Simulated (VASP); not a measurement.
# ThIr5 (P6/mmm) in VASP: a series of runs

One crystal, ThIr5, is run at these levels: PBE; tasks: single point, relaxation of shape and atoms at fixed volume.

All numbers are computed with VASP 6.6.1; they aren't measurements. Logs are shortened: lines on timing, memory, paths and dates and some standing lists are left out, and cuts for length are marked.

## (1) The crystal as given

The structure is hexagonal, space group P6/mmm (No. 191). The conventional cell has a = 5.553 Å, b = 5.553 Å, c = 4.298 Å, α = 90.00°, β = 90.00°, γ = 120.00°. Th (site symmetry 6/mmm) is surrounded by 18 Ir at 3.21 to 3.51 Å. Ir (site symmetry -6m2) is surrounded by 6 Ir at 2.68 Å. Ir (site symmetry mmm) is surrounded by 8 Ir at 2.68 to 2.78 Å.

The cell comes from a database or a generator and needn't be the stable form of this composition.

## (2) Single point, PBE

Input file INCAR:

```
PREC = Accurate
ENCUT = 520
EDIFF = 1E-6
ISMEAR = 0
SIGMA = 0.05
LREAL = False
LASPH = True
NELM = 100
ALGO = Normal
ISIF = 2
LWAVE = False
LCHARG = False
GGA = PE
NBANDS = 38
```

Input file KPOINTS:

```
regular mesh
0
Gamma
  4 4 4
```

Input file POSCAR:

```
ThIr5
1.0
    5.5530942911      0.0000000000      0.0000000000
   -2.7765471457      4.8091207258      0.0000000000
    0.0000000000      0.0000000000      4.2976121036
Th Ir
1 5
Direct
    0.0000000000      0.0000000000      0.0000000000
    0.3333333333      0.6666666667      0.0000000000
    0.6666666667      0.3333333333      0.0000000000
    0.5000000000      0.0000000000      0.5000000000
    0.5000000000      0.5000000000      0.5000000000
    0.0000000000      0.5000000000      0.5000000000
```

Potentials or basis: VASP PAW PBE potentials, release 64 (Th, Ir).

The run is started by

```console
> cat potpaw_PBE.64/Th/POTCAR potpaw_PBE.64/Ir/POTCAR > POTCAR
> mpirun -np 1 vasp_std > vasp.out
```

OUTCAR:

```text
PREC = Accurate
   ENCUT = 520
   EDIFF = 1E-6
   ISMEAR = 0
   LREAL = False
   LASPH = True
   NELM = 100
   ISIF = 2
   GGA = PE

 ion  position               nearest neighbor table
   1  0.000  0.000  0.000-   2 3.21   3 3.21   3 3.21   2 3.21   3 3.21   2 3.21   4 3.51   4 3.51
                             4 3.51   4 3.51   5 3.51   5 3.51   5 3.51   5 3.51   6 3.51   6 3.51
   2  0.333  0.667  0.000-   6 2.68   6 2.68   4 2.68   4 2.68   5 2.68   5 2.68   3 3.21   1 3.21
                             3 3.21   1 3.21   1 3.21   3 3.21
   3  0.667  0.333  0.000-   6 2.68   6 2.68   4 2.68   4 2.68   5 2.68   5 2.68   2 3.21   1 3.21
                             2 3.21   1 3.21   1 3.21   2 3.21
   4  0.500  0.000  0.500-   2 2.68   3 2.68   2 2.68   3 2.68   6 2.78   6 2.78   5 2.78   5 2.78
                             1 3.51   1 3.51   1 3.51   1 3.51
   5  0.500  0.500  0.500-   2 2.68   3 2.68   2 2.68   3 2.68   6 2.78   6 2.78   4 2.78   4 2.78
                             1 3.51   1 3.51   1 3.51   1 3.51
   6  0.000  0.500  0.500-   2 2.68   3 2.68   2 2.68   3 2.68   5 2.78   5 2.78   4 2.78   4 2.78
                             1 3.51   1 3.51   1 3.51   1 3.51

  LATTYP: Found a hexagonal cell.
 ALAT       =     5.5530942911
 C/A-ratio  =     0.7739130435

  Lattice vectors:

 A1 = (   5.5530942911,   0.0000000000,   0.0000000000)
 A2 = (  -2.7765471457,   4.8091207258,   0.0000000000)
 A3 = (   0.0000000000,   0.0000000000,   4.2976121036)

Analysis of symmetry for initial positions (statically):
=====================================================================
 Subroutine PRICEL returns:
 Original cell was already a primitive cell.

 Routine SETGRP: Setting up the symmetry group for a
 hexagonal supercell.

 Subroutine GETGRP returns: Found 24 space group operations
 (whereof 24 operations were pure point group operations)
 out of a pool of 24 trial point group operations.

The static configuration has the point symmetry D_6h.

Analysis of symmetry for dynamics (positions and initial velocities):
=====================================================================
 Subroutine PRICEL returns:
 Original cell was already a primitive cell.

 Routine SETGRP: Setting up the symmetry group for a
 hexagonal supercell.

 Subroutine GETGRP returns: Found 24 space group operations
 (whereof 24 operations were pure point group operations)
 out of a pool of 24 trial point group operations.

The dynamic configuration has the point symmetry D_6h.

 Subroutine INISYM returns: Found 24 space group operations
 (whereof 24 operations are pure point group operations),
 and found     1 'primitive' translations

----------------------------------------------------------------------------------------

                                     Primitive cell

  volume of cell :     114.7699

  direct lattice vectors                    reciprocal lattice vectors
     5.553094291  0.000000000  0.000000000     0.180079780  0.103969110  0.000000000
    -2.776547146  4.809120726  0.000000000     0.000000000  0.207938219  0.000000000
     0.000000000  0.000000000  4.297612104     0.000000000  0.000000000  0.232687357

  length of vectors
     5.553094291  5.553094291  4.297612104     0.207938219  0.207938219  0.232687357

  position of ions in fractional coordinates (direct lattice)
     0.000000000  0.000000000  0.000000000
     0.333333333  0.666666667  0.000000000
     0.666666667  0.333333333  0.000000000
     0.500000000  0.000000000  0.500000000
     0.500000000  0.500000000  0.500000000
     0.000000000  0.500000000  0.500000000

  ion indices of the primitive-cell ions
   primitive index   ion index
                 1           1
                 2           2
                 3           3
                 4           4
                 5           5
                 6           6

----------------------------------------------------------------------------------------

 KPOINTS: regular mesh

Automatic generation of k-mesh.
 Grid dimensions read from file:
 generate k-points for:    4    4    4

 Generating k-lattice:

  Cartesian coordinates                     Fractional coordinates (reciprocal lattice)
     0.045019945  0.025992277  0.000000000     0.250000000  0.000000000  0.000000000
     0.000000000  0.051984555  0.000000000     0.000000000  0.250000000  0.000000000
     0.000000000  0.000000000  0.058171839     0.000000000  0.000000000  0.250000000

  Length of vectors
     0.051984555  0.051984555  0.058171839

  Shift w.r.t. Gamma in fractional coordinates (k-lattice)
     0.000000000  0.000000000  0.000000000

 Subroutine IBZKPT returns following result:
 ===========================================

 Found     12 irreducible k-points:

 Following reciprocal coordinates:
            Coordinates               Weight
  0.000000  0.000000  0.000000      1.000000
  0.250000  0.000000  0.000000      6.000000
  0.500000  0.000000  0.000000      3.000000
[... 112 lines left out ...]
      3      -9.5944      2.00000
      4      -9.5411      2.00000
      5       0.2094      2.00000
      6       1.1955      2.00000
[... 30 lines left out ...]
     37      10.4642      0.00000
     38      10.5097      0.00000

 k-point     4 :       0.2500    0.2500    0.0000
  band No.  band energies     occupation
      1     -31.7078      2.00000
      2      -9.6494      2.00000
      3      -9.6120      2.00000
      4      -9.5411      2.00000
      5       0.1372      2.00000
      6       1.3878      2.00000
[... 30 lines left out ...]
     37      10.3519      0.00000
     38      10.4628      0.00000

 k-point     5 :       0.0000    0.0000    0.2500
  band No.  band energies     occupation
      1     -31.7056      2.00000
      2      -9.6743      2.00000
      3      -9.5899      2.00000
      4      -9.5899      2.00000
      5      -0.5727      2.00000
      6       1.6531      2.00000
[... 30 lines left out ...]
     37       9.9732      0.00000
     38      10.3487      0.00000

 k-point     6 :       0.2500    0.0000    0.2500
  band No.  band energies     occupation
      1     -31.7051      2.00000
      2      -9.6726      2.00000
      3      -9.6131      2.00000
      4      -9.5861      2.00000
      5      -0.0886      2.00000
      6       1.5386      2.00000
[... 30 lines left out ...]
     37      10.2045      0.00000
     38      10.4052      0.00000

 k-point     7 :       0.5000    0.0000    0.2500
  band No.  band energies     occupation
      1     -31.7046      2.00000
      2      -9.6673      2.00000
      3      -9.6382      2.00000
      4      -9.5822      2.00000
      5       0.6338      2.00000
      6       1.2636      2.00000
[... 30 lines left out ...]
     37      10.4074      0.00000
     38      10.4185      0.00000

 k-point     8 :       0.2500    0.2500    0.2500
  band No.  band energies     occupation
      1     -31.7046      2.00000
      2      -9.6682      2.00000
      3      -9.6235      2.00000
      4      -9.5956      2.00000
      5       0.6203      2.00000
      6       1.2996      2.00000
[... 30 lines left out ...]
     37      10.3550      0.00000
     38      10.5791      0.00000

 k-point     9 :       0.0000    0.0000    0.5000
  band No.  band energies     occupation
      1     -31.7021      2.00000
      2      -9.8115      2.00000
      3      -9.5854      2.00000
      4      -9.5854      2.00000
      5       0.6009      2.00000
      6       1.0468      2.00000
[... 30 lines left out ...]
     37      10.0697      0.00000
     38      10.4994      0.00000

 k-point    10 :       0.2500    0.0000    0.5000
  band No.  band energies     occupation
      1     -31.7017      2.00000
      2      -9.8001      2.00000
      3      -9.5977      2.00000
      4      -9.5777      2.00000
      5       1.0167      2.00000
      6       1.2658      2.00000
[... 30 lines left out ...]
     37      10.0709      0.00000
     38      10.5414      0.00000

 k-point    11 :       0.5000    0.0000    0.5000
  band No.  band energies     occupation
      1     -31.7013      2.00000
      2      -9.7887      2.00000
      3      -9.6087      2.00000
      4      -9.5700      2.00000
      5       1.4046      2.00000
      6       1.6079      2.00000
[... 30 lines left out ...]
     37      10.3696      0.00000
     38      10.4794      0.00000

 k-point    12 :       0.2500    0.2500    0.5000
  band No.  band energies     occupation
      1     -31.7013      2.00000
      2      -9.7887      2.00000
      3      -9.5991      2.00000
      4      -9.5791      2.00000
      5       1.5989      2.00000
      6       1.6552      2.00000
[... 30 lines left out ...]
     37      10.2673      0.00000
     38      10.5019      0.00000

------------------------ aborting loop because EDIFF is reached ----------------------------------------

  FORCE on cell =-STRESS in cart. coord.  units (eV):
  Direction    XX          YY          ZZ          XY          YZ          ZX
  --------------------------------------------------------------------------------------
  -------------------------------------------------------------------------------------
  Total      -12.1230439    -12.1230439     -2.9399050      0.0000000      0.0000000      0.0000000
  in kB     -169.2366107   -169.2366107    -41.0408116      0.0000000      0.0000000      0.0000000
  external PRESSURE =    -126.5046777 kB  Pullay stress =       0.0000000 kB

 VOLUME and BASIS-vectors are now :
 -----------------------------------------------------------------------------
  energy-cutoff  :      520.00
  volume of cell :      114.77
      direct lattice vectors                 reciprocal lattice vectors
     5.553094291  0.000000000  0.000000000     0.180079780  0.103969110  0.000000000
    -2.776547146  4.809120726  0.000000000     0.000000000  0.207938219  0.000000000
     0.000000000  0.000000000  4.297612104     0.000000000  0.000000000  0.232687357

 POSITION                                       TOTAL-FORCE (eV/Angst)
 -----------------------------------------------------------------------------------
      0.00000      0.00000      0.00000         0.000000      0.000000      0.000000
     -0.00000      3.20608      0.00000        -0.000000      0.000000      0.000000
      2.77655      1.60304      0.00000         0.000000     -0.000000     -0.000000
      2.77655      0.00000      2.14881         0.000000      0.000000      0.000000
      1.38827      2.40456      2.14881         0.000000      0.000000      0.000000
     -1.38827      2.40456      2.14881         0.000000      0.000000      0.000000
 -----------------------------------------------------------------------------------
    total drift:                               -0.000000     -0.000000      0.000000

  FREE ENERGIE OF THE ION-ELECTRON SYSTEM (eV)
  ---------------------------------------------------
  free  energy   TOTEN  =       -53.7886592828 eV

  energy  without entropy=      -53.7804405644  energy(sigma->0) =      -53.78454992
```

Run time: 39 s. Hardware: 1 thread of Intel Xeon 6975P-C (Granite Rapids), shared host; peak memory 0.25 GiB.

Results:

```yaml
Free_energy: -53.7887 eV
Pressure: -12.7 GPa
Band_gap_on_the_k_mesh: none (metal or under the smearing width)
```

Caveat: the k mesh is coarse (spacing up to 0.37 Å⁻¹), so the values aren't converged; spin-orbit coupling is left out, which moves the levels of the heavy elements.

## (3) Single point, PBE

This run uses another cell than the first one, of 17.89 Å³/atom, 0.935 times its volume.

Input file INCAR:

```
PREC = Accurate
ENCUT = 520
EDIFF = 1E-7
ISMEAR = 0
SIGMA = 0.05
LREAL = False
LASPH = True
NELM = 100
ALGO = Fast
ISIF = 2
LWAVE = False
LCHARG = True
GGA = PE
LELF = True
LVHAR = True
NBANDS = 38
```

Input file KPOINTS:

```
regular mesh
0
Gamma
  6 6 6
```

POSCAR, as its differences from that of step 2:

```diff
@@ -2,5 +2,5 @@
 1.0
-    5.5530942911      0.0000000000      0.0000000000
-   -2.7765471457      4.8091207258      0.0000000000
-    0.0000000000      0.0000000000      4.2976121036
+    5.3332358083      0.0000000001      0.0000000000
+   -2.6666179042      4.6187176943      0.0000000000
+    0.0000000000      0.0000000000      4.3579270331
 Th Ir
```

Potentials or basis: VASP PAW PBE potentials, release 64 (Th, Ir).

The run is started by

```console
> cat potpaw_PBE.64/Th/POTCAR potpaw_PBE.64/Ir/POTCAR > POTCAR
> mpirun -np 1 vasp_std > vasp.out
```

Wall time 1.9 min (1 thread of Intel Xeon 6975P-C (Granite Rapids), shared host); peak memory 0.29 GiB.

It converged, with:

| Property | Result |
| --- | --- |
| Free energy | -54.2779 eV |
| Pressure | 0.4 GPa |
| Band gap on the k mesh | none (metal or under the smearing width) |

Levels at points of the mesh, in eV from the Fermi level:
| k point | band 26 | band 27 | band 28 | band 29 | band 30 | band 31 |
| --- | --- | --- | --- | --- | --- | --- |
| (0.00, 0.00, 0.00) | -0.27 | -0.27 | 0.40 | 1.09 | 1.86 | 1.86 |
| (0.50, 0.00, 0.00) | -0.92 | -0.69 | -0.68 | -0.40 | -0.24 | 0.57 |
| (0.00, 0.00, 0.50) | -0.13 | -0.02 | -0.02 | 0.26 | 0.26 | 1.11 |
| (0.50, 0.00, 0.50) | -0.67 | -0.58 | 0.00 | 0.18 | 0.22 | 0.60 |

Caveat: spin-orbit coupling is left out, which moves the levels of the heavy elements.

## (4) Relaxation of shape and atoms at fixed volume, PBE

This run uses another cell than the first one, of 17.89 Å³/atom, 0.935 times its volume.

Input file INCAR:

```
ALGO     = Fast           # electronic algorithm
EDIFF    = 1E-6           # SCF threshold, eV
EDIFFG   = -0.01          # ionic threshold
ENCUT    = 600            # plane-wave cutoff, eV
GGA      = PE             # functional
IBRION   = 2              # ionic algorithm
ISIF     = 4              # what is computed and relaxed
ISMEAR   = 0              # smearing method
LASPH    = True           # aspherical terms in the spheres
LCHARG   = False          # write CHGCAR
LREAL    = False          # projectors in reciprocal space
LWAVE    = False          # write WAVECAR
NELM     = 100            # most SCF steps
NSW      = 60             # ionic steps
PREC     = Accurate       # precision mode
SIGMA    = 0.05           # smearing width, eV
```

Input file KPOINTS:

```
k-points
0
Gamma
  6 6 6
```

POSCAR, as its differences from that of step 3:

```diff
@@ -2,5 +2,5 @@
 1.0
-    5.3332358083      0.0000000001      0.0000000000
-   -2.6666179042      4.6187176943      0.0000000000
-    0.0000000000      0.0000000000      4.3579270331
+    5.3342819202      0.0000000001      0.0000000000
+   -2.6671409602      4.6196236538      0.0000000000
+    0.0000000000      0.0000000000      4.3562179249
 Th Ir
```

The run is started by

```console
> cat potpaw_PBE.64/Th/POTCAR potpaw_PBE.64/Ir/POTCAR > POTCAR
> mpirun -np 1 vasp_std > vasp.out
```

It took 2.8 min on 1 thread of Intel Xeon 6975P-C (Granite Rapids), shared host; peak memory 0.37 GiB.

It converged, with:

```yaml
Free_energy: -54.2787 eV
Energy_gained_by_relaxing: 0.0 meV/atom
Ionic_steps: 2
Pressure_after_relaxing: 0.5 GPa
Band_gap_on_the_k_mesh: none (metal or under the smearing width)
```

Final structure:
```cif
data_structure
_symmetry_space_group_name_H-M 'P 1'
_symmetry_Int_Tables_number 1
_cell_length_a 5.3329
_cell_length_b 5.3329
_cell_length_c 4.3584
_cell_angle_alpha 90.000
_cell_angle_beta 90.000
_cell_angle_gamma 120.000
_cell_volume 107.35
loop_
_atom_site_label
_atom_site_type_symbol
_atom_site_fract_x
_atom_site_fract_y
_atom_site_fract_z
_atom_site_occupancy
Th1 Th 0.00000 0.00000 0.00000 1
Ir1 Ir 0.33333 0.66667 0.00000 1
Ir2 Ir 0.66667 0.33333 0.00000 1
Ir3 Ir 0.50000 0.00000 0.50000 1
Ir4 Ir 0.50000 0.50000 0.50000 1
Ir5 Ir 0.00000 0.50000 0.50000 1
```

Levels at points of the mesh, in eV from the Fermi level:
| k point | band 24 | band 25 | band 26 | band 27 | band 28 | band 29 | band 30 | band 31 | band 32 | band 33 |
| --- | --- | --- | --- | --- | --- | --- | --- | --- | --- | --- |
| (0.00, 0.00, 0.00) | -0.86 | -0.66 | -0.27 | -0.27 | 0.40 | 1.09 | 1.86 | 1.86 | 1.91 | 1.91 |
| (0.50, 0.00, 0.00) | -1.08 | -1.01 | -0.92 | -0.69 | -0.68 | -0.40 | -0.24 | 0.57 | 1.91 | 2.88 |
| (0.00, 0.00, 0.50) | -0.58 | -0.58 | -0.13 | -0.02 | -0.02 | 0.26 | 0.26 | 1.11 | 1.29 | 1.29 |
| (0.50, 0.00, 0.50) | -0.77 | -0.69 | -0.67 | -0.58 | 0.00 | 0.18 | 0.22 | 0.60 | 1.78 | 1.93 |

Caveat: spin-orbit coupling is left out, which moves the levels of the heavy elements.

## (5) Single point, PBE (the perfect supercell)

Input file INCAR:

```
SYSTEM = ThIr5
PREC = Accurate
ENCUT = 520
EDIFF = 1E-7
ISMEAR = 0
SIGMA = 0.05
LREAL = .FALSE.
LASPH = .TRUE.
NELM = 100
ALGO = Fast
ISIF = 2
LWAVE = .FALSE.
LCHARG = .FALSE.
GGA = PE
NBANDS = 69
```

Input file KPOINTS:

```
Automatic mesh
0
G
  3 3 2
  0 0 0
```

Input file POSCAR:

```
ThIr5
1.0
    5.3343599582      0.0000000001      0.0000000000
   -2.6671799792      4.6196912367      0.0000000000
    0.0000000000      0.0000000000      8.7176912110
Th Ir
2 10
Direct
    0.0000000000      0.0000000000      0.0000000000
    0.0000000000      0.0000000000      0.5000000000
    0.3333333333      0.6666666667      0.0000000000
    0.6666666667      0.3333333333      0.0000000000
    0.5000000000      0.0000000000      0.2500000000
    0.5000000000      0.5000000000      0.2500000000
    0.0000000000      0.5000000000      0.2500000000
    0.3333333333      0.6666666667      0.5000000000
    0.6666666667      0.3333333333      0.5000000000
    0.5000000000      0.0000000000      0.7500000000
    0.5000000000      0.5000000000      0.7500000000
    0.0000000000      0.5000000000      0.7500000000
```

The run is started by

```console
> cat potpaw_PBE.64/Th/POTCAR potpaw_PBE.64/Ir/POTCAR > POTCAR
> mpirun -np 1 vasp_std > vasp.out
```

Wall time 2.5 min (1 thread of Intel Xeon 6975P-C (Granite Rapids), shared host); peak memory 0.37 GiB.

Results (log left out):

* Free energy: -108.2968 eV
* Pressure: 0.6 GPa
* Band gap on the k mesh: none (metal or under the smearing width)

Stress tensor (GPa, compression positive):
```
 1.04  0.00  0.00
 0.00  1.04  0.00
 0.00  0.00 -0.29
```

Levels at points of the mesh, in eV from the Fermi level:
```
           k point  band 53  band 54  band 55  band 56  band 57  band 58  band 59  band 60  band 61  band 62
(0.00, 0.00, 0.00)    -0.08     0.02     0.02     0.30     0.30     0.44     1.15     1.18     1.35     1.35
(0.00, 0.00, 0.50)    -0.15    -0.15    -0.15    -0.15    -0.07    -0.07    -0.07    -0.07     0.55     0.55
```

Caveat: the k mesh is coarse (spacing up to 0.45 Å⁻¹), so the values aren't converged; spin-orbit coupling is left out, which moves the levels of the heavy elements.

## (6) Summary

```csv
task,cell,k mesh,cutoff (eV),mesh quality,gap on the mesh (eV),pressure (GPa)
single point,"P6/mmm, 19.13 Å³/atom",4 × 4 × 4,520,coarse,none,-12.7
single point,"P6/mmm, 17.89 Å³/atom",6 × 6 × 6,520,not flagged,none,0.4
relaxation of shape and atoms at fixed volume,relaxed at fixed volume,6 × 6 × 6,600,not flagged,none,0.5
single point,the perfect supercell,3 × 3 × 2,520,coarse,none,0.6
```

Alike in all rows: level PBE; potentials or basis VASP PAW PBE potentials, release 64 (Th, Ir); no spin polarisation; smearing gaussian 0.05 eV.

Caveats: some runs use coarse meshes; spin-orbit coupling is left out, which moves the levels of the heavy elements.

Absolute energies hang on the potentials; compare differences alone.
